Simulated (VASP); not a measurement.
Input:

```xyz
2
Lattice="0.0000 2.0921 2.0921 2.0921 0.0000 2.0921 2.0921 2.0921 0.0000" Properties=species:S:1:pos:R:3 pbc="T T T"
Ni     0.0000     0.0000     0.0000
O      2.0921     2.0921     2.0921
```

These are PBE GGA, VASP's PBE PAW potentials (set 64) (plane waves; VASP 6.6.1) values and carry that method's errors. Numerical set-up: 400 eV cut-off, 11×11×11 Γ-centred mesh, Fermi-Dirac smearing of 0.010 eV, potentials Ni O.

At this cut-off the stress carries a Pulay error, which pulls relaxed volumes low. The run has a spin-polarised start. The run ended as a ferromagnetic metal, with 1.79 μB per cell. Real NiO is an antiferromagnetic insulator, whose spin order this two-atom cell can't hold, so the stress is that of the ferromagnetic state.

Give the stress tensor in GPa (positive for a compressed cell).

```
-1.60   0.00   0.00
 0.00  -1.60   0.00
 0.00   0.00  -1.60
```
The pressure is its mean diagonal, -1.60 GPa.

The structure comes from a computed database's NiO entry; how it stands against other phases isn't given here. The cell was not relaxed at this level.
